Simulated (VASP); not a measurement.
# AgF in VASP: further runs

One sheet, AgF, is run at these levels: PBE, PBE+D2, PBE+D3, PBE+D3(BJ); tasks: relaxation of the atoms.

All numbers are computed with VASP 6.6.1; they aren't measurements. Logs are shortened: lines on timing, memory, paths and dates and some standing lists are left out, and cuts for length are marked.

### Step 1. Starting point

The cell holds a sheet with vacuum, 2 atoms: a = 3.122 Å, b = 4.143 Å, c = 23.800 Å, α = 90.00°, β = 90.00°, γ = 90.00°.

The cell was built by a generator and needn't be a form met in nature.

### Step 2. Relaxation of the atoms, PBE

The input, INCAR:

```
PREC = Accurate
ENCUT = 520
EDIFF = 1E-6
ISMEAR = -1
SIGMA = 0.05
LREAL = F
LASPH = T
NELM = 80
ALGO = Normal
ISIF = 2
LWAVE = F
LCHARG = F
LDIPOL = T
IDIPOL = 3
DIPOL = 0.5 0.5 0.294
GGA = PE
IBRION = 2
NSW = 60
EDIFFG = -0.02
```

The input, KPOINTS:

```
Automatic mesh
0
Gamma
  9 7 1
```

The input, POSCAR:

```
AgF
1.0
    3.1221000000      0.0000000000      0.0000000000
    0.0000000000      4.1428800000      0.0000000000
    0.0000000000      0.0000000000     23.8000000000
Ag F
1 1
Selective dynamics
Direct
    0.0000000000      0.5000000000      0.2941200000  F F F
    0.0000000000      0.0000000000      0.2941200000  T T T
```

Potentials or basis: VASP PAW PBE potentials, release 64 (Ag, F).

Launch:

```console
$ cat potpaw_PBE.64/Ag/POTCAR potpaw_PBE.64/F/POTCAR > POTCAR
$ mpirun -np 1 vasp_std > vasp.out
```

OUTCAR:

```text
PREC = Accurate
   ENCUT = 520
   EDIFF = 1E-6
   ISMEAR = -1
   LREAL = F
   LASPH = T
   NELM = 80
   ISIF = 2
   GGA = PE
   IBRION = 2
   NSW = 60
   EDIFFG = -0.02

 ion  position               nearest neighbor table
   1  0.000  0.500  0.294-   2 2.07   2 2.07
   2  0.000  0.000  0.294-   1 2.07   1 2.07

  LATTYP: Found a simple orthorhombic cell.
 ALAT       =     3.1221000000
 B/A-ratio  =     1.3269530124
 C/A-ratio  =     7.6230742129

  Lattice vectors:

 A1 = (   3.1221000000,   0.0000000000,   0.0000000000)
 A2 = (   0.0000000000,   4.1428800000,   0.0000000000)
 A3 = (   0.0000000000,   0.0000000000,  23.8000000000)

Analysis of symmetry for initial positions (statically):
=====================================================================
 Subroutine PRICEL returns:
 Original cell was already a primitive cell.

 Routine SETGRP: Setting up the symmetry group for a
 simple orthorhombic supercell.

 Subroutine GETGRP returns: Found  8 space group operations
 (whereof  4 operations were pure point group operations)
 out of a pool of  8 trial point group operations.

The static configuration has the point symmetry C_2v.
 The point group associated with its full space group is D_2h.

Analysis of symmetry for dynamics (positions and initial velocities):
=====================================================================
 Subroutine PRICEL returns:
 Original cell was already a primitive cell.

 Routine SETGRP: Setting up the symmetry group for a
 simple orthorhombic supercell.

 Subroutine GETGRP returns: Found  8 space group operations
 (whereof  4 operations were pure point group operations)
 out of a pool of  8 trial point group operations.

The dynamic configuration has the point symmetry C_2v.
 The point group associated with its full space group is D_2h.

Analysis of constrained symmetry for selective dynamics:
=====================================================================
 Subroutine PRICEL returns:
 Original cell was already a primitive cell.

 Routine SETGRP: Setting up the symmetry group for a
 simple orthorhombic supercell.

 Subroutine GETGRP returns: Found  8 space group operations
 (whereof  4 operations were pure point group operations)
 out of a pool of  8 trial point group operations.

The constrained configuration has the point symmetry C_2v.
 The point group associated with its full space group is D_2h.

 Subroutine INISYM returns: Found  8 space group operations
 (whereof  4 operations are pure point group operations),
 and found     1 'primitive' translations

----------------------------------------------------------------------------------------

                                     Primitive cell

  volume of cell :     307.8408

  direct lattice vectors                    reciprocal lattice vectors
     3.122100000  0.000000000  0.000000000     0.320297236  0.000000000  0.000000000
     0.000000000  4.142880000  0.000000000     0.000000000  0.241377979  0.000000000
     0.000000000  0.000000000 23.800000000     0.000000000  0.000000000  0.042016807

  length of vectors
     3.122100000  4.142880000 23.800000000     0.320297236  0.241377979  0.042016807

  position of ions in fractional coordinates (direct lattice)
     0.000000000  0.500000000  0.294120000
     0.000000000  0.000000000  0.294120000

  ion indices of the primitive-cell ions
   primitive index   ion index
                 1           1
                 2           2

----------------------------------------------------------------------------------------

 KPOINTS: Automatic mesh

Automatic generation of k-mesh.
 Grid dimensions read from file:
 generate k-points for:    9    7    1

 Generating k-lattice:

  Cartesian coordinates                     Fractional coordinates (reciprocal lattice)
     0.035588582  0.000000000  0.000000000     0.111111111  0.000000000  0.000000000
     0.000000000  0.034482568  0.000000000     0.000000000  0.142857143  0.000000000
     0.000000000  0.000000000  0.042016807     0.000000000  0.000000000  1.000000000

  Length of vectors
     0.035588582  0.034482568  0.042016807

  Shift w.r.t. Gamma in fractional coordinates (k-lattice)
     0.000000000  0.000000000  0.000000000

 Subroutine IBZKPT returns following result:
 ===========================================

 Found     20 irreducible k-points:

 Following reciprocal coordinates:
            Coordinates               Weight
  0.000000  0.000000  0.000000      1.000000
  0.111111  0.000000  0.000000      2.000000
  0.222222  0.000000  0.000000      2.000000
  0.333333  0.000000  0.000000      2.000000
  0.444444  0.000000  0.000000      2.000000
  0.000000  0.142857  0.000000      2.000000
[... 12 lines left out ...]
  0.333333  0.428571  0.000000      4.000000
  0.444444  0.428571  0.000000      4.000000
   k-points           NKPTS =     20   k-points in BZ     NKDIM =     20   number of bands    NBANDS=     13
   number of dos      NEDOS =    301   number of ions     NIONS =      2
   total plane-waves  NPLWV = 138240
   dimension x,y,z NGX =    24 NGY =   32 NGZ =  180
   dimension x,y,z NGXF=    48 NGYF=   64 NGZF=  360
   ions per type =               1   1
   NGX,Y,Z   is equivalent  to a cutoff of  12.78, 12.84, 12.57 a.u.
   NGXF,Y,Z  is equivalent  to a cutoff of  25.56, 25.68, 25.15 a.u.
 SYSTEM =  unknown system
   PREC   = accura    normal or accurate (medium, high low for compatibility)
   ISTART =      0    job   : 0-new  1-cont  2-samecut
   ICHARG =      2    charge: 1-file 2-atom 10-const
   ISPIN  =      1    spin polarized calculation?
   LNONCOLLINEAR =      F non collinear calculations
   LSORBIT =      F    spin-orbit coupling
   LASPH  =      T    aspherical Exc in radial PAW
   ENCUT  =  520.0 eV  38.22 Ry    6.18 a.u.   5.81  7.70 44.25*2*pi/ulx,y,z
   NELM   =     80;   NELMIN=  2; NELMDL= -5     # of ELM steps
   EDIFF  = 0.1E-05   stopping-criterion for ELM
   LREAL  =      F    real-space projection
   EDIFFG = -.2E-01   stopping-criterion for IOM
   NSW    =     60    number of steps for IOM
   IBRION =      2    ionic relax: 0-MD 1-quasi-New 2-CG
   NFREE  =      1    steps in history (QN), initial steepest desc. (CG)
   ISIF   =      2    stress and relaxation
   ISYM   =      2    0-nonsym 1-usesym 2-fastsym
   POTIM  = 0.5000    time-step for ionic-motion
   TEBEG  =    0.0;   TEEND  =   0.0 temperature during run
   PSTRESS=    0.0 pullay stress
   NELECT =      18.0000    total number of electrons
   NUPDOWN=      -1.0000    fix difference up-down
   EMIN   =  10.00;   EMAX   =-10.00  energy-range for DOS
   EFERMI =   0.00;   METHOD = LEGACY
   ISMEAR =    -1;   SIGMA  =   0.05  broadening in eV -4-tet -1-fermi 0-gaus
   EFERMI_NEDOS =   21; number of points for ismear=-14 and -15
   IALGO  =     38    algorithm
   IMIX   =      4    mixing-type and parameters
     AMIX     =   0.40;   BMIX     =  1.00
     AMIX_MAG =   1.60;   BMIX_MAG =  1.00
  volume/ion in A,a.u.               =     153.92      1038.71
  Fermi-wavevector in a.u.,A,eV,Ry     =   0.635414  1.200759  5.493370  0.403751
  Thomas-Fermi vector in A             =   1.699740
   LORBIT       =      0    0 simple, 1 ext, 2 COOP (PROOUT), +10 PAW based schemes
   GGA     = PE    functional components
   LHFCALC =     F    Hartree Fock is set to
   AEXX    =    0.0000 exact exchange contribution
   IVDW    =     0    specifies the selected vdW correction
   LEPSILON=     F    determine dielectric tensor
   LRPA    =     F    only Hartree local field effects (RPA)
 conjugate gradient relaxation of ions
 non-spin polarized calculation
  energy-cutoff  :      520.00
  volume of cell :      307.84
 maximum number of plane-waves:      8323
 NGX is ok and might be reduce to    24
   NGX = 11   NGY = 15   NGZ = 89

 dipolmoment           0.000000      0.000000     -0.000025 electrons x Angstroem

 number of electron      18.0000002 magnetization

 dipolmoment           0.000000      0.000000      0.000001 electrons x Angstroem

 Free energy of the ion-electron system (eV)
  ---------------------------------------------------
  ext. energy  EPLUGINS =         0.00000000
  ---------------------------------------------------
  free energy    TOTEN  =        -6.11982911 eV

  energy without entropy =       -6.11982779  energy(sigma->0) =       -6.11982845

 E-fermi :  -4.0053     XC(G=0):  -1.5515

 val. band max:       -4.5884964898   @ k =   0.4444   0.4286   0.0000
 cond. band min:      -3.4878246283   @ k =   0.0000   0.0000   0.0000
 fundamental gap:      1.1006718615
 Fermi energy:        -4.0052517614

 k-point     1 :       0.0000    0.0000    0.0000
  band No.  band energies     occupation
      1     -26.5912      2.00000
      2      -8.8895      2.00000
      3      -7.8233      2.00000
      4      -7.7515      2.00000
      5      -7.0878      2.00000
      6      -7.0092      2.00000
      7      -6.8111      2.00000
      8      -6.7261      2.00000
      9      -6.6925      2.00000
     10      -3.4878      0.00006
     11      -0.5172      0.00000
     12       0.7856      0.00000
     13       1.2009      0.00000

 k-point     2 :       0.1111    0.0000    0.0000
  band No.  band energies     occupation
      1     -26.5810      2.00000
      2      -8.8733      2.00000
      3      -7.7309      2.00000
      4      -7.7216      2.00000
      5      -7.1576      2.00000
      6      -6.9991      2.00000
      7      -6.7938      2.00000
      8      -6.7852      2.00000
      9      -6.7703      2.00000
     10      -3.3222      0.00000
     11      -0.3101      0.00000
     12       0.9744      0.00000
     13       1.3878      0.00000

 k-point     3 :       0.2222    0.0000    0.0000
  band No.  band energies     occupation
      1     -26.5551      2.00000
      2      -8.8293      2.00000
      3      -7.7015      2.00000
      4      -7.6766      2.00000
      5      -7.0824      2.00000
      6      -6.9733      2.00000
      7      -6.9642      2.00000
      8      -6.9589      2.00000
      9      -6.7063      2.00000
     10      -2.8163      0.00000
     11       0.2914      0.00000
     12       1.5408      0.00000
     13       1.9488      0.00000

 k-point     4 :       0.3333    0.0000    0.0000
  band No.  band energies     occupation
      1     -26.5253      2.00000
      2      -8.7722      2.00000
      3      -7.9236      2.00000
      4      -7.6070      2.00000
      5      -7.1658      2.00000
      6      -7.1584      2.00000
      7      -6.9439      2.00000
      8      -6.8468      2.00000
      9      -6.4862      2.00000
     10      -1.9082      0.00000
     11       1.2492      0.00000
     12       2.4822      0.00000
     13       2.8770      0.00000

 k-point     5 :       0.4444    0.0000    0.0000
  band No.  band energies     occupation
      1     -26.5058      2.00000
      2      -8.7295      2.00000
      3      -8.0866      2.00000
      4      -7.5462      2.00000
      5      -7.3088      2.00000
      6      -7.2873      2.00000
      7      -6.9245      2.00000
      8      -6.7731      2.00000
      9      -6.2340      2.00000
     10      -0.5164      0.00000
     11       1.4388      0.00000
     12       2.4980      0.00000
     13       3.8226      0.00000
[... 193 lines left out ...]
 k-point    18 :       0.2222    0.4286    0.0000
  band No.  band energies     occupation
      1     -26.4096      2.00000
      2     -10.8749      2.00000
      3      -8.5925      2.00000
      4      -8.5041      2.00000
      5      -7.1888      2.00000
      6      -6.9655      2.00000
      7      -5.8060      2.00000
      8      -5.6805      2.00000
      9      -5.6382      2.00000
     10      -0.3897      0.00000
     11       1.0699      0.00000
     12       2.4230      0.00000
     13       3.2351      0.00000

 k-point    19 :       0.3333    0.4286    0.0000
  band No.  band energies     occupation
      1     -26.3806      2.00000
      2     -10.8367      2.00000
      3      -8.8340      2.00000
      4      -8.5290      2.00000
      5      -7.1699      2.00000
      6      -6.8462      2.00000
      7      -5.7836      2.00000
      8      -5.6657      2.00000
      9      -5.1882      2.00000
     10      -0.2487      0.00000
     11       2.0795      0.00000
     12       3.3845      0.00000
     13       4.1976      0.00000

 k-point    20 :       0.4444    0.4286    0.0000
  band No.  band energies     occupation
      1     -26.3615      2.00000
      2     -10.8120      2.00000
      3      -9.0361      2.00000
      4      -8.4869      2.00000
      5      -7.2950      2.00000
      6      -6.6883      2.00000
      7      -5.8483      2.00000
      8      -5.6561      2.00000
      9      -4.5885      1.99998
     10      -0.1104      0.00000
     11       2.8245      0.00000
     12       3.2157      0.00000
     13       4.8836      0.00000

------------------------ aborting loop because EDIFF is reached ----------------------------------------

 vacuum level on the upper side and lower side of the slab       (xc-potential included)        -0.008        -0.008

  FORCE on cell =-STRESS in cart. coord.  units (eV):
  Direction    XX          YY          ZZ          XY          YZ          ZX
  --------------------------------------------------------------------------------------
  -------------------------------------------------------------------------------------
  Total       -0.0490023     -0.0311710     -0.0513794      0.0000000      0.0000000      0.0000000
  in kB       -0.2550358     -0.1622314     -0.2674076      0.0000000      0.0000000      0.0000000
  external PRESSURE =      -0.2282249 kB  Pullay stress =       0.0000000 kB

 VOLUME and BASIS-vectors are now :
 -----------------------------------------------------------------------------
  energy-cutoff  :      520.00
  volume of cell :      307.84
      direct lattice vectors                 reciprocal lattice vectors
     3.122100000  0.000000000  0.000000000     0.320297236  0.000000000  0.000000000
     0.000000000  4.142880000  0.000000000     0.000000000  0.241377979  0.000000000
     0.000000000  0.000000000 23.800000000     0.000000000  0.000000000  0.042016807

 POSITION                                       TOTAL-FORCE (eV/Angst)
 -----------------------------------------------------------------------------------
      0.00000      2.07144      7.00006         0.000000      0.000000     -0.000000
      0.00000      0.00000      7.00006         0.000000      0.000000      0.000000
 -----------------------------------------------------------------------------------
    total drift:                               -0.000000      0.000000     -0.000021

  FREE ENERGIE OF THE ION-ELECTRON SYSTEM (eV)
  ---------------------------------------------------
  free  energy   TOTEN  =        -6.1198291103 eV

  energy  without entropy=       -6.1198277877  energy(sigma->0) =       -6.11982845

 reached required accuracy - stopping structural energy minimisation

 vacuum level on the upper side and lower side of the slab         0.833         0.833
```

Run time: 89 s. Hardware: 1 thread of Intel Xeon Platinum 8488C (Sapphire Rapids), shared host; peak memory 0.41 GiB.

Results:

```
Free energy            : -6.1198 eV
Band gap on the k mesh : 1.10 eV, indirect (least direct gap 3.20 eV)
```

Final structure:
```cif
data_structure
_symmetry_space_group_name_H-M 'P 1'
_symmetry_Int_Tables_number 1
_cell_length_a 3.1221
_cell_length_b 4.1429
_cell_length_c 23.8000
_cell_angle_alpha 90.000
_cell_angle_beta 90.000
_cell_angle_gamma 90.000
_cell_volume 307.84
loop_
_atom_site_label
_atom_site_type_symbol
_atom_site_fract_x
_atom_site_fract_y
_atom_site_fract_z
_atom_site_occupancy
Ag1 Ag 0.00000 0.50000 0.29412 1
F1 F 0.00000 0.00000 0.29412 1
```

Caveat: the relaxation stopped at its first step, so nothing moved. Expect the measured gap to be larger: semilocal functionals such as PBE lack the derivative discontinuity.

### Step 3. Relaxation of the atoms, PBE+D2

INCAR: that of step 2 with these lines changed.

```diff
@@ -16,2 +16,3 @@
 GGA = PE
+IVDW = 1
 IBRION = 2
```

KPOINTS is that of step 2.

POSCAR is that of step 2.

Potentials or basis: VASP PAW PBE potentials, release 64 (Ag, F).

Launch:

```console
$ cat potpaw_PBE.64/Ag/POTCAR potpaw_PBE.64/F/POTCAR > POTCAR
$ mpirun -np 1 vasp_std > vasp.out
```

Run time: 89 s. Hardware: 1 thread of Intel Xeon Platinum 8488C (Sapphire Rapids), shared host; peak memory 0.41 GiB.

Results (log left out):

- Free energy: -6.3071 eV
- Band gap on the k mesh: 1.10 eV, indirect (least direct gap 3.20 eV)
- Dispersion energy per atom: -0.094 eV

Final structure:
```xyz
2
Lattice="3.1221 0.0000 0.0000 0.0000 4.1429 0.0000 0.0000 0.0000 23.8000" Properties=species:S:1:pos:R:3 pbc="T T T"
Ag    0.0000    2.0714    7.0001
F     0.0000    0.0000    7.0001
```

Levels at points of the mesh, in eV from the valence-band top:
```
           k point  band 7  band 8  band 9  band 10  band 11  band 12
(0.00, 0.00, 0.00)   -2.22   -2.14   -2.10     1.10     4.07     5.37
```

Caveat: the relaxation stopped at its first step, so nothing moved.

### Step 4. Relaxation of the atoms, PBE+D3

INCAR: that of step 3 with these lines changed.

```diff
@@ -16,3 +16,3 @@
 GGA = PE
-IVDW = 1
+IVDW = 11
 IBRION = 2
```

KPOINTS is that of step 3.

POSCAR is that of step 3.

Launch:

```console
$ cat potpaw_PBE.64/Ag/POTCAR potpaw_PBE.64/F/POTCAR > POTCAR
$ mpirun -np 1 vasp_std > vasp.out
```

It took 75 s on 1 thread of Intel Xeon Platinum 8488C (Sapphire Rapids), shared host; peak memory 0.41 GiB.

Results (log left out):

* Free energy: -6.2522 eV
* Band gap on the k mesh: 1.10 eV, indirect (least direct gap 3.20 eV)
* Dispersion energy per atom: -0.066 eV

Final structure:
```
Ag F
1.0
     3.12210    0.00000    0.00000
     0.00000    4.14288    0.00000
     0.00000    0.00000   23.80000
Ag F
1 1
Direct
  0.00000 0.50000 0.29412
  0.00000 0.00000 0.29412
```

Levels at points of the mesh, in eV from the valence-band top:
```csv
k point,band 7,band 8,band 9,band 10,band 11,band 12
"(0.00, 0.00, 0.00)",-2.22,-2.14,-2.10,1.10,4.07,5.37
```

Caveat: the relaxation stopped at its first step, so nothing moved. PBE gaps usually lie below the measured ones, often by a third to a half.

### Step 5. Relaxation of the atoms, PBE+D3(BJ)

INCAR: that of step 4 with these lines changed.

```diff
@@ -16,3 +16,3 @@
 GGA = PE
-IVDW = 11
+IVDW = 12
 IBRION = 2
```

KPOINTS is that of step 4.

POSCAR is that of step 4.

Launch:

```console
$ cat potpaw_PBE.64/Ag/POTCAR potpaw_PBE.64/F/POTCAR > POTCAR
$ mpirun -np 1 vasp_std > vasp.out
```

It took 74 s on 1 thread of Intel Xeon Platinum 8488C (Sapphire Rapids), shared host; peak memory 0.41 GiB.

Results (log left out):

```
Free energy                : -6.2692 eV
Band gap on the k mesh     : 1.10 eV, indirect (least direct gap 3.20 eV)
Dispersion energy per atom : -0.075 eV
```

Final structure:
```xyz
2
Lattice="3.1221 0.0000 0.0000 0.0000 4.1429 0.0000 0.0000 0.0000 23.8000" Properties=species:S:1:pos:R:3 pbc="T T T"
Ag    0.0000    2.0714    7.0001
F     0.0000    0.0000    7.0001
```

Levels at points of the mesh, in eV from the valence-band top:
| k point | band 6 | band 7 | band 8 | band 9 | band 10 | band 11 | band 12 | band 13 |
| --- | --- | --- | --- | --- | --- | --- | --- | --- |
| (0.00, 0.00, 0.00) | -2.42 | -2.22 | -2.14 | -2.10 | 1.10 | 4.07 | 5.37 | 5.79 |

Caveat: the relaxation stopped at its first step, so nothing moved. Expect the measured gap to be larger: semilocal functionals such as PBE lack the derivative discontinuity.

### Step 6. Summary

| level | gap on the mesh (eV) |
| --- | --- |
| PBE | 1.10 |
| PBE+D2 | 1.10 |
| PBE+D3 | 1.10 |
| PBE+D3(BJ) | 1.10 |

Alike in all rows: task relaxation of the atoms; potentials or basis VASP PAW PBE potentials, release 64 (Ag, F); no spin polarisation; cell atoms relaxed; k mesh 9 × 7 × 1; cutoff (eV) 520; smearing fermi-dirac 0.05 eV.

Caveats: the relaxation stopped at its first step, so nothing moved.

Absolute energies hang on the potentials; compare differences alone.
